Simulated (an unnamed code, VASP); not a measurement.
# TiO2 in two plane-wave programs, part 2 of 3

One calculation is typed for both programs; each brings its own data sets. How far apart do they land? Of the first pair: The structure shown is frame 165 of the unnamed code's trajectory.

VASP 6.6.1 and the unnamed code.

So far: The starting structure; the unnamed code: dynamics, PBEsol.

## Step 3: VASP: single point, PBEsol, pair 1

Level of this step: PBEsol, zero-moment start; plane waves and PAW (Ti_sv, O) (VASP).

The same cell, functional, mesh and smearing now go to VASP, with its own data sets.

Lines of VASP's logs that name or quote its potential files are left out.

File INCAR:

```
SYSTEM = TiO2
PREC = Accurate
ENCUT = 520
EDIFF = 1E-06
NELM = 200
ISMEAR = -1
SIGMA = 0.1
LREAL = .FALSE.
ALGO = Normal
GGA = PS
NBANDS = 144
ISPIN = 2
MAGMOM = 0 -0 0 0 0 0 0 -0 -0 0 0 0 -0 -0 -0 0 -0 -0 0 -0 0 -0 -0 -0 -0 0 0 0 0 -0
LASPH = .TRUE.
LMAXMIX = 4
LORBIT = 11
LWAVE = .FALSE.
LCHARG = .FALSE.
ISIF = 2
GGA_COMPAT = .FALSE.
```

File POSCAR:

```
TiO2
1.0
    7.1686561235      0.0000000000      0.0000000000
    0.0000000000      7.1686561235      0.0000000000
    0.0000000000      0.0000000000      7.1686561235
Ti O
10 20
Direct
    0.9728838823      0.5444035720      0.9129674917
    0.6300049719      0.9714797139      0.4734615445
    0.4399185769      0.6380361844      0.8716018585
    0.0582414602      0.8586878620      0.4953943862
    0.6354447642      0.3710254690      0.6644004006
    0.3315643768      0.5156969363      0.2374219060
    0.7754969557      0.0680942134      0.0272278369
    0.8299167790      0.5739151006      0.3054114973
    0.3663382585      0.0690503201      0.0498238434
    0.1634212684      0.3205734744      0.5549503186
    0.0654613457      0.1002820981      0.5363635713
    0.3744012760      0.5375849997      0.6404041317
    0.1195328644      0.0438953789      0.0427211174
    0.1091999653      0.5834744934      0.4354530258
    0.6905813188      0.1305073062      0.6745332621
    0.2965363331      0.2678707092      0.2403562077
    0.4685546276      0.8996870388      0.9205478698
    0.8347296755      0.7076722488      0.0299955802
    0.7780350883      0.0572507412      0.3077590781
    0.1960120524      0.6544166604      0.0608243711
    0.6769589608      0.5603302670      0.8066782705
    0.3190012131      0.2657223289      0.7322877412
    0.9288533144      0.3861122576      0.0854309357
    0.1322122283      0.7638589306      0.7067659423
    0.5100996529      0.5790938955      0.1188101347
    0.6992111093      0.4110703526      0.4179102678
    0.5933974132      0.2125846147      0.0383626822
    0.4408269759      0.9124710249      0.3044680847
    0.7920378523      0.7701783856      0.4813377766
    0.9599360054      0.4021278117      0.6798871247
```

File KPOINTS:

```
Automatic mesh
0
Gamma
1 1 1
0 0 0
```

The projector-augmented-wave data sets are Ti_sv and O (PBE family, release 64).

The run is started by

```bash
$ mpirun -np 4 vasp_gam
```

Numbers of over 12 decimals in the logs are rounded to 6 here.

Log:

```text
[banner, memory and clock lines left out]
running    4 mpi-ranks, on    1 nodes
 distrk:  each k-point on    4 cores,    1 groups
 distr:  one band on    1 cores,    4 groups

 POSCAR found type information on POSCAR TiO
 POSCAR found :  2 types and      30 ions
|                                                                             |
|               ----> ADVICE to this user running VASP <----                  |
|                                                                             |
|     You have a (more or less) 'large supercell' and for larger cells it     |
|     might be more efficient to use real-space projection operators.         |
|     Therefore, try LREAL= Auto in the INCAR file.                           |
|     Mind: For very accurate calculation, you might also keep the            |
|     reciprocal projection scheme (i.e. LREAL=.FALSE.).                      |
|                                                                             |

|                                                                             |
|               ----> ADVICE to this user running VASP <----                  |
|                                                                             |
|     You enforced a specific xc type in the INCAR file but a different       |
|     [... a line on the potential file left out ...]
|     I HOPE YOU KNOW WHAT YOU ARE DOING!                                     |
|                                                                             |

 LDA part: xc-table for (Slater+PW92), standard interpolation
 POSCAR, INCAR and KPOINTS ok, starting setup
 FFT: planning ... GRIDC
 FFT: planning ... GRID_SOFT
 FFT: planning ... GRID
 WAVECAR not read
 entering main loop
       N       E                     dE             d eps       ncg     rms          rms(c)
DAV:   1     0.479214659866E+04    0.47921E+04   -0.13170E+05   576   0.210E+03
DAV:   2     0.860237956021E+03   -0.39319E+04   -0.37771E+04   576   0.659E+02
DAV:   3    -0.209491963344E+03   -0.10697E+04   -0.10154E+04   736   0.286E+02
DAV:   4    -0.333846491775E+03   -0.12435E+03   -0.12359E+03   824   0.106E+02
DAV:   5    -0.343548257276E+03   -0.97018E+01   -0.96871E+01   896   0.253E+01    0.797E+01
DAV:   6    -0.270766715777E+03    0.72782E+02   -0.63403E+02   856   0.108E+02    0.441E+01
DAV:   7    -0.269510732636E+03    0.12560E+01   -0.28165E+02   848   0.603E+01    0.259E+01
DAV:   8    -0.261933622559E+03    0.75771E+01   -0.19042E+01   872   0.205E+01    0.137E+01
DAV:   9    -0.263417331049E+03   -0.14837E+01   -0.23773E+01   848   0.227E+01    0.221E+01
DAV:  10    -0.261623068913E+03    0.17943E+01   -0.15343E+01   832   0.105E+01    0.985E+00
DAV:  11    -0.260947959693E+03    0.67511E+00   -0.30831E+00   872   0.539E+00    0.447E+00
DAV:  12    -0.260879024249E+03    0.68935E-01   -0.10626E+00   856   0.389E+00    0.243E+00
DAV:  13    -0.260837979364E+03    0.41045E-01   -0.19334E-01   832   0.200E+00    0.141E+00
DAV:  14    -0.260813404700E+03    0.24575E-01   -0.55933E-02   864   0.123E+00    0.801E-01
DAV:  15    -0.260807038064E+03    0.63666E-02   -0.18216E-02   864   0.573E-01    0.594E-01
DAV:  16    -0.260803041907E+03    0.39962E-02   -0.57329E-03   832   0.374E-01    0.397E-01
DAV:  17    -0.260800202233E+03    0.28397E-02   -0.33853E-03   904   0.320E-01    0.176E-01
DAV:  18    -0.260799765488E+03    0.43675E-03   -0.19576E-03   896   0.203E-01    0.649E-02
DAV:  19    -0.260799839232E+03   -0.73744E-04   -0.56653E-04   848   0.857E-02    0.677E-02
DAV:  20    -0.260799843459E+03   -0.42271E-05   -0.98602E-05   832   0.428E-02    0.635E-02
DAV:  21    -0.260799807949E+03    0.35510E-04   -0.39491E-05   856   0.286E-02    0.388E-02
DAV:  22    -0.260799795848E+03    0.12101E-04   -0.15246E-05   800   0.157E-02    0.246E-02
DAV:  23    -0.260799786774E+03    0.90739E-05   -0.80039E-06   712   0.161E-02    0.795E-03
DAV:  24    -0.260799786159E+03    0.61502E-06   -0.27034E-06   568   0.675E-03
   1 F= -.26079979E+03 E0= -.26077153E+03  d E =-.565158E-01  mag=     0.0000
```

From OUTCAR (step 3):

```text
ion  position               nearest neighbor table
   1  0.973  0.544  0.913-  23 1.71  18 1.75  30 1.96  20 2.07  21 2.26  24 2.44
   2  0.630  0.971  0.473-  19 1.71  29 1.85  28 1.87  15 1.89
   3  0.440  0.638  0.872-  21 1.85  12 1.87  25 1.89  17 1.92  20 2.22   5 2.80   6 2.87
   4  0.058  0.859  0.495-  24 1.74  11 1.76  29 2.01  14 2.05
   5  0.635  0.371  0.664-  21 1.72  15 1.77  26 1.85  12 2.23  30 2.34  22 2.44   3 2.80
   6  0.332  0.516  0.237-  25 1.60  16 1.79  20 1.88  14 2.19   3 2.87
   7  0.775  0.068  0.027-  27 1.67  19 2.01
   8  0.830  0.574  0.305-  26 1.70  29 1.91  23 2.19  18 2.20  14 2.21
   9  0.366  0.069  0.050-  17 1.69  13 1.78  27 1.93  16 2.04  28 2.21
  10  0.163  0.321  0.555-  11 1.73  22 1.74  30 1.81  14 2.11  12 2.25
  11  0.065  0.100  0.536-  10 1.73   4 1.76
  12  0.374  0.538  0.640-   3 1.87   5 2.23  10 2.25
  13  0.120  0.044  0.043-   9 1.78
  14  0.109  0.583  0.435-   4 2.05  10 2.11   6 2.19   8 2.21
  15  0.691  0.131  0.675-   5 1.77   2 1.89
  16  0.297  0.268  0.240-   6 1.79   9 2.04
  17  0.469  0.900  0.921-   9 1.69   3 1.92
  18  0.835  0.708  0.030-   1 1.75   8 2.20
  19  0.778  0.057  0.308-   2 1.71   7 2.01
  20  0.196  0.654  0.061-   6 1.88   1 2.07   3 2.22
  21  0.677  0.560  0.807-   5 1.72   3 1.85   1 2.26
  22  0.319  0.266  0.732-  10 1.74   5 2.44
  23  0.929  0.386  0.085-   1 1.71   8 2.19
  24  0.132  0.764  0.707-   4 1.74   1 2.44
  25  0.510  0.579  0.119-   6 1.60   3 1.89
  26  0.699  0.411  0.418-   8 1.70   5 1.85
  27  0.593  0.213  0.038-   7 1.67   9 1.93
  28  0.441  0.912  0.304-   2 1.87   9 2.21
  29  0.792  0.770  0.481-   2 1.85   8 1.91   4 2.01
  30  0.960  0.402  0.680-  10 1.81   1 1.96   5 2.34

  LATTYP: Found a simple cubic cell.
 ALAT       =     7.1686561235

 Subroutine GETGRP returns: Found  1 space group operations
 (whereof  1 operations were pure point group operations)

The static configuration has the point symmetry C_1 .

 Found      1 irreducible k-points:

   k-points           NKPTS =      1   k-points in BZ     NKDIM =      1   number of bands    NBANDS=    144

   dimension x,y,z NGX =    54 NGY =   54 NGZ =   54
   dimension x,y,z NGXF=   108 NGYF=  108 NGZF=  108

   ENCUT  =  520.0 eV  38.22 Ry    6.18 a.u.  13.33 13.33 13.33*2*pi/ulx,y,z

   NELECT =     240.0000    total number of electrons

 k-points in reciprocal lattice and weights: Automatic mesh
   0.00000000  0.00000000  0.00000000       1.000

 average (electrostatic) potential at core
       1 -76.5261       2 -77.0893       3 -77.4450       4 -76.8559       5 -77.3434
       6 -76.4299       7 -78.3888       8 -78.1147       9 -76.4061      10 -76.2779
      11 -70.7808      12 -70.6067      13 -69.4528      14 -70.7487      15 -71.2434
      16 -70.3167      17 -71.2222      18 -70.3066      19 -71.2252      20 -70.3784
      21 -71.5614      22 -70.0657      23 -70.7314      24 -70.0408      25 -71.4707
      26 -71.9136      27 -71.8362      28 -70.1084      29 -71.8651      30 -70.3394

 E-fermi :   4.2625

 spin component 1
 k-point     1 :       0.0000    0.0000    0.0000
  band No.  band energies     occupation
    ...
    117       3.0640      0.99999
    118       3.3655      0.99987
    119       3.5986      0.99869
    120       3.9104      0.97129
    121       4.6137      0.02898
    122       4.9581      0.00095
    123       5.1414      0.00015
    124       5.2549      0.00005
    125       5.3816      0.00001
    126       5.5408      0.00000
    ...

 spin component 2
 k-point     1 :       0.0000    0.0000    0.0000
  band No.  band energies     occupation
    ...
    116       2.8754      1.00000
    117       3.0640      0.99999
    118       3.3655      0.99987
    119       3.5986      0.99869
    120       3.9104      0.97129
    121       4.6137      0.02898
    122       4.9581      0.00095
    123       5.1414      0.00015
    124       5.2549      0.00005
    125       5.3816      0.00001
    ...

  Total       -0.9893241     24.6880308     -7.7872588      2.2813784      0.6056922    -11.0021474
  in kB       -4.3026490    107.3702064    -33.8674069      9.9218957      2.6342037    -47.8492130
  external PRESSURE =      23.0667168 kB  Pullay stress =       0.0000000 kB

  energy-cutoff  :      520.00
  volume of cell :      368.39
      direct lattice vectors                 reciprocal lattice vectors
     7.168656123  0.000000000  0.000000000     0.139496160  0.000000000  0.000000000
     0.000000000  7.168656123  0.000000000     0.000000000  0.139496160  0.000000000
     0.000000000  0.000000000  7.168656123     0.000000000  0.000000000  0.139496160

 POSITION                                       TOTAL-FORCE (eV/Angst)
 -----------------------------------------------------------------------------------
      6.97427      3.90264      6.54475         1.334461      1.632507     -1.045704
      4.51629      6.96420      3.39408        -1.738047     -0.528509     -1.626739
      3.15363      4.57386      6.24821        -2.893293      2.594798     -0.310526
      0.41751      6.15564      3.55131         1.333694     -2.769131      2.695861
      4.55529      2.65975      4.76286        -1.915015     -0.295469     -1.670349
      2.37687      3.69685      1.70200        -6.328889     -0.319015      3.474037
      5.55927      0.48814      0.19519         3.083612     -0.764704      2.305647
      5.94939      4.11420      2.18939         2.516858      0.243021     -3.107324
      2.62615      0.49500      0.35717        -5.966113      1.634684      3.172727
      1.17151      2.29808      3.97825         0.737079      2.258248      0.890864
      0.46927      0.71889      3.84501        -0.641861     -1.446647     -1.161916
      2.68395      3.85376      4.59084         2.630928      1.463657     -0.789239
      0.85689      0.31467      0.30625        -0.467934     -0.126157     -0.582291
      0.78282      4.18273      3.12161        -1.388255     -0.144163     -4.190438
      4.95054      0.93556      4.83550         0.047214     -1.959407      1.213180
      2.12577      1.92027      1.72303         0.153629      1.633508      1.510734
      3.35891      6.44955      6.59909         2.700655     -3.809445     -3.008694
      5.98389      5.07306      0.21503        -0.472603      3.341985      3.079631
      5.57747      0.41041      2.20622         0.853804      0.619575     -3.792104
      1.40514      4.69129      0.43603         0.317653     -2.332012     -1.662695
      4.85289      4.01681      5.78280         0.518943      0.532554      0.842273
      2.28681      1.90487      5.24952         2.093657     -2.601731      2.006425
      6.65863      2.76791      0.61243        -0.724461     -1.883765      2.058610
      0.94778      5.47584      5.06656        -1.297339      1.684385     -0.201717
      3.65673      4.15133      0.85171         6.507551      0.701090     -1.931156
      5.01240      2.94682      2.99586        -1.545535     -0.543178     -0.140502
      4.25386      1.52395      0.27501         0.464927      1.121668     -0.678794
      3.16014      6.54119      2.18263         0.245444      0.953832      1.160269
      5.67785      5.52114      3.45054         1.114646     -1.071874      0.228455
      6.88145      2.88272      4.87388        -1.275410      0.179693      1.261475
 -----------------------------------------------------------------------------------
    total drift:                                0.001049     -0.001713      0.001693

  FREE ENERGIE OF THE ION-ELECTRON SYSTEM (eV)
  ---------------------------------------------------
  free  energy   TOTEN  =      -260.7997861589 eV

  energy  without entropy=     -260.7432703918  energy(sigma->0) =     -260.77152828

 total charge
# of ion       s       p       d       tot
------------------------------------------
    1        2.246   6.287   2.011  10.544
    2        2.255   6.277   2.044  10.577
    3        2.219   6.267   1.865  10.351
    4        2.215   6.245   2.002  10.463
    5        2.229   6.305   1.993  10.527
    6        2.259   6.321   2.182  10.762
    7        2.165   6.156   1.832  10.152
    8        2.202   6.232   1.829  10.263
    9        2.231   6.309   1.977  10.516
   10        2.255   6.306   2.073  10.634
   11        1.589   3.506   0.000   5.095
   12        1.585   3.375   0.000   4.961
   13        1.579   3.329   0.000   4.908
   14        1.566   3.420   0.000   4.986
   15        1.575   3.475   0.000   5.050
   16        1.574   3.425   0.000   4.999
   17        1.581   3.483   0.000   5.065
   18        1.576   3.418   0.000   4.995
   19        1.582   3.434   0.000   5.016
   20        1.573   3.409   0.000   4.982
   21        1.591   3.506   0.000   5.098
   22        1.581   3.390   0.000   4.971
   23        1.578   3.420   0.000   4.999
   24        1.584   3.359   0.000   4.943
   25        1.599   3.531   0.000   5.130
   26        1.588   3.482   0.000   5.070
   27        1.598   3.449   0.000   5.047
   28        1.563   3.370   0.000   4.933
   29        1.568   3.508   0.000   5.076
   30        1.571   3.472   0.000   5.043
--------------------------------------------------
tot         53.878 131.469  19.806 205.153

 magnetization (x)
# of ion       s       p       d       tot
------------------------------------------
    1        0.000  -0.000   0.000  -0.000
    2        0.000   0.000  -0.000   0.000
    3       -0.000  -0.000  -0.000  -0.000
    4       -0.000   0.000  -0.000  -0.000
    5       -0.000   0.000  -0.000  -0.000
    6       -0.000  -0.000   0.000  -0.000
    7        0.000  -0.000   0.000   0.000
    8        0.000   0.000  -0.000  -0.000
    9       -0.000  -0.000  -0.000  -0.000
   10       -0.000  -0.000   0.000   0.000
   11        0.000   0.000   0.000   0.000
   12       -0.000   0.000   0.000   0.000
   13        0.000   0.000   0.000   0.000
   14        0.000   0.000   0.000   0.000
   15       -0.000  -0.000   0.000  -0.000
   16        0.000   0.000   0.000   0.000
   17       -0.000  -0.000   0.000  -0.000
   18        0.000   0.000   0.000   0.000
   19       -0.000   0.000   0.000   0.000
   20       -0.000  -0.000   0.000  -0.000
   21       -0.000   0.000   0.000   0.000
   22        0.000  -0.000   0.000  -0.000
   23       -0.000   0.000   0.000   0.000
   24       -0.000   0.000   0.000   0.000
   25        0.000  -0.000   0.000  -0.000
   26        0.000   0.000   0.000   0.000
   27        0.000  -0.000   0.000  -0.000
   28       -0.000   0.000   0.000   0.000
   29        0.000  -0.000   0.000  -0.000
   30       -0.000   0.000   0.000   0.000
--------------------------------------------------
tot          0.000   0.000  -0.000  -0.000
```

This run allows spin, but its moments start at zero, where symmetry between the spins tends to hold them, although Ti can carry a moment.

## Step 4: Differences

Known differences besides the potentials themselves: the cutoff is 320 eV in the unnamed code and 520 eV in VASP; the unnamed code makes its cores anew for this functional, VASP keeps those of its PBE data sets; the unnamed code's log warns that its cutoff lies below the recommended one. Total energies have different zeros and are not compared.

Forces on 8 of the 30 atoms, those with the largest forces and the largest differences (eV/Å; atoms numbered as in POSCAR):

```
atom         unnamed x, y, z            VASP x, y, z
 Ti4    1.372, -2.759, 2.906    1.334, -2.769, 2.696
 Ti6   -6.075, -0.293, 3.197   -6.329, -0.319, 3.474
 Ti9    -6.002, 1.516, 3.088    -5.966, 1.635, 3.173
 O14  -1.392, -0.148, -4.182  -1.388, -0.144, -4.190
 O17   2.637, -3.713, -2.915   2.701, -3.809, -3.009
 O18    -0.390, 3.244, 3.030    -0.473, 3.342, 3.080
 O25    6.199, 0.604, -1.795    6.508, 0.701, -1.931
 O27    0.702, 0.858, -0.675    0.465, 1.122, -0.679
```

The forces differ by 110 meV/Å r.m.s., which is 5.2 % of the r.m.s. force of 2.099 eV/Å (both taken over all components). Moments aren't recorded for both runs of this pair, so they may hold unlike magnetic states.

## Step 5: unnamed code: dynamics, PBEsol

One frame of this run of dynamics is then solved in both programs, so the motion causes no difference.

The structure compared here is frame 330 of the unnamed code's trajectory.

This is the run of step 2 again, met here at its other cell.

[end of part 2 of 3]

[Lines on the potential files, build, host, timing and source positions are cut from VASP's logs without a mark.]

[Logs are printed without paths, hosts, clocks, repeated set-up lines and the standing remarks that a program may print on its own settings, such as how far it seeks lower states.]

[Hosts, paths, dates, database ids (printed as entryN), source tags and the programs' standing remarks are cut or masked in the printed files.]

[VASP runs that did not converge can be left out without a line of their own.]
